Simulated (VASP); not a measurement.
Output of a VASP run:

OUTCAR:
```
 ion  position               nearest neighbor table
   1  0.667  0.333  0.379-   3 2.40   3 2.40   3 2.40   4 2.40   4 2.40   4 2.40
   2  0.333  0.667  0.621-   6 2.40   6 2.40   6 2.40   5 2.40   5 2.40   5 2.40
   3  0.333  0.667  0.441-   1 2.40   1 2.40   1 2.40
   4  0.333  0.667  0.316-   1 2.40   1 2.40   1 2.40
   5  0.667  0.333  0.684-   2 2.40   2 2.40   2 2.40
   6  0.667  0.333  0.559-   2 2.40   2 2.40   2 2.40
  LATTYP: Found a hexagonal cell.
 ALAT       =     3.1452866522
 C/A-ratio  =     7.9215549884
 Subroutine PRICEL returns:
 Original cell was already a primitive cell.
 Subroutine GETGRP returns: Found 12 space group operations
The static configuration has the point symmetry D_3d.
The dynamic configuration has the point symmetry D_3d.
 Subroutine INISYM returns: Found 12 space group operations
 Subroutine IBZKPT returns following result:
 Found     19 irreducible k-points:

 Following reciprocal coordinates:
            Coordinates               Weight
  0.000000  0.000000  0.000000      1.000000
  0.083333 -0.000000  0.000000      6.000000
  0.166667  0.000000  0.000000      6.000000
  0.250000  0.000000  0.000000      6.000000
  0.333333  0.000000  0.000000      6.000000
  0.416667 -0.000000  0.000000      6.000000
  0.500000  0.000000  0.000000      3.000000
  0.083333  0.083333  0.000000      6.000000
  0.166667  0.083333  0.000000     12.000000
  0.250000  0.083333  0.000000     12.000000
  0.333333  0.083333  0.000000     12.000000
  0.416667  0.083333  0.000000     12.000000
  0.166667  0.166667  0.000000      6.000000
  0.250000  0.166667  0.000000     12.000000
  0.333333  0.166667  0.000000     12.000000
  0.416667  0.166667  0.000000      6.000000
  0.250000  0.250000  0.000000      6.000000
  0.333333  0.250000  0.000000     12.000000
  0.333333  0.333333  0.000000      2.000000
   k-points           NKPTS =     19   k-points in BZ     NKDIM =     19   number of bands    NBANDS=     31
   number of dos      NEDOS =    301   number of ions     NIONS =      6
   total plane-waves  NPLWV =  32256
   dimension x,y,z NGX =    16 NGY =   16 NGZ =  126
   dimension x,y,z NGXF=    32 NGYF=   32 NGZF=  252
   ions per type =               2   4
   PREC   = normal    normal or accurate (medium, high low for compatibility)
   ISTART =      1    job   : 0-new  1-cont  2-samecut
   ICHARG =      0    charge: 1-file 2-atom 10-const
   ISPIN  =      1    spin polarized calculation?
   LNONCOLLINEAR =      F non collinear calculations
   LSORBIT =      F    spin-orbit coupling
   INIWAV =      1    electr: 0-lowe 1-rand  2-diag
   ENCUT  =  400.0 eV  29.40 Ry    5.42 a.u.   5.13  5.13 40.63*2*pi/ulx,y,z
   NELM   =    100;   NELMIN=  4; NELMDL=  0     # of ELM steps
   EDIFF  = 0.1E-05   stopping-criterion for ELM
   LREAL  =      F    real-space projection
   NLSPLINE    = F    spline interpolate recip. space projectors
   LMAXMIX     =    4 max onsite mixed and CHGCAR
   VOSKOWN=      0    Vosko Wilk Nusair interpolation
   EDIFFG = 0.1E-04   stopping-criterion for IOM
   NSW    =      0    number of steps for IOM
   NBLOCK =      1;   KBLOCK =      1    inner block; outer block
   IBRION =     -1    ionic relax: 0-MD 1-quasi-New 2-CG
   NFREE  =      0    steps in history (QN), initial steepest desc. (CG)
   ISIF   =      2    stress and relaxation
   ISYM   =      2    0-nonsym 1-usesym 2-fastsym
   TEIN   =    0.0    initial temperature
   TEBEG  =    0.0;   TEEND  =   0.0 temperature during run
   SMASS  =  -3.00    Nose mass-parameter (am)
   PSTRESS=    0.0 pullay stress
   NELECT =      52.0000    total number of electrons
   EFERMI =   0.00;   METHOD = LEGACY
   ISMEAR =     0;   SIGMA  =   0.05  broadening in eV -4-tet -1-fermi 0-gaus
   IALGO  =     38    algorithm
   LDIAG  =      T    sub-space diagonalisation (order eigenvalues)
   IMIX   =      4    mixing-type and parameters
     AMIX     =   0.40;   BMIX     =  1.00
     AMIX_MAG =   1.60;   BMIX_MAG =  1.00
     AMIN     =   0.10
...
```

**OSZICAR**
```
       N       E                     dE             d eps       ncg     rms          rms(c)
DAV:   1    -0.436017115554E+02   -0.43602E+02   -0.28057E-03  1289   0.562E-01    0.953E-03
DAV:   2    -0.436017086453E+02    0.29101E-05   -0.16631E-05  1372   0.303E-02    0.391E-03
DAV:   3    -0.436017087730E+02   -0.12773E-06   -0.16315E-06   940   0.752E-03    0.289E-03
DAV:   4    -0.436017087987E+02   -0.25644E-07   -0.24258E-07   778   0.340E-03
   1 F= -.45868059E+02 E0= -.45868059E+02  d E =-.122237E-25
```

File OUTCAR:
```
------------------------ aborting loop because EDIFF is reached ----------------------------------------
 Edisp (eV)   -2.26635
  FORCE on cell =-STRESS in cart. coord.  units (eV):
  Direction    XX          YY          ZZ          XY          YZ          ZX
  --------------------------------------------------------------------------------------
  Total       0.19534     0.19534    -0.05318     0.00000     0.00000     0.00000
  in kB       1.46615     1.46615    -0.39917     0.00000     0.00000     0.00000
  external pressure =        0.84 kB  Pullay stress =        0.00 kB
  volume of cell :      213.46
      direct lattice vectors                 reciprocal lattice vectors
     3.145286652  0.000000000  0.000000000     0.317936045  0.183560480  0.000000000
    -1.572643326  2.723897869  0.000000000     0.000000000  0.367120960  0.000000000
     0.000000000  0.000000000 24.915561170     0.000000000  0.000000000  0.040135560
 POSITION                                       TOTAL-FORCE (eV/Angst)
 -----------------------------------------------------------------------------------
      1.57264      0.90797      9.43308        -0.000000     -0.000000     -0.016511
     -0.00000      1.81593     15.48248        -0.000000      0.000000      0.016511
     -0.00000      1.81593     10.99882         0.000000     -0.000000      0.029358
     -0.00000      1.81593      7.86480         0.000000      0.000000     -0.020427
      1.57264      0.90797     17.05076        -0.000000     -0.000000      0.020427
      1.57264      0.90797     13.91674         0.000000      0.000000     -0.029358
 -----------------------------------------------------------------------------------
    total drift:                                0.000000      0.000000      0.000000
  FREE ENERGIE OF THE ION-ELECTRON SYSTEM (eV)
  ---------------------------------------------------
  free  energy   TOTEN  =       -45.8680589872 eV

  energy  without entropy=      -45.8680589872  energy(sigma->0) =      -45.86805899

 total charge

# of ion       s       p       d       tot
------------------------------------------
    1        2.294   6.227   3.966  12.488
    2        2.294   6.227   3.966  12.488
    3        1.366   2.343   0.000   3.709
    4        1.364   2.343   0.000   3.707
    5        1.364   2.343   0.000   3.707
    6        1.366   2.343   0.000   3.709
--------------------------------------------------
tot         10.048  21.828   7.932  39.808
```
(Selected blocks of OUTCAR.)

### POSCAR
```
MoS2 bilayer
1
    3.1452866522     0.0000000000     0.0000000000
   -1.5726433261     2.7238978694     0.0000000000
    0.0000000000     0.0000000000    24.9155611696
Mo S
2 4
Direct
  0.6666670000   0.3333330000   0.3786018106
  0.3333330000   0.6666670000   0.6213981894
  0.3333330000   0.6666670000   0.4414438203
  0.3333330000   0.6666670000   0.3156583507
  0.6666670000   0.3333330000   0.6843416493
  0.6666670000   0.3333330000   0.5585561797
```

Q: Reconstruct the remaining input files.

A: One answer among several that fit: the input of the run itself, PBE GGA with D3 dispersion (Becke-Johnson damping), plane waves, VASP's PBE PAW potentials (set 64).

### KPOINTS
```
Automatic mesh
0
gamma
  12 12 1
```

### INCAR
```
ALGO = Normal
EDIFF = 1E-6
ENCUT = 400
GGA = PE
ISMEAR = 0
IVDW = 12
LASPH = T
LCHARG = F
LMAXMIX = 4
LORBIT = 11
LREAL = F
LVHAR = T
LWAVE = F
NELM = 100
NELMIN = 4
PREC = Normal
SIGMA = 0.05
SYSTEM = MoS2 bilayer
```

POTCAR, in this order: Mo_sv S (PBE.64 set). Program: vasp_std. Read from the step before: WAVECAR.

The cell is a sheet with vacuum, built from MoS2 (2H layered).
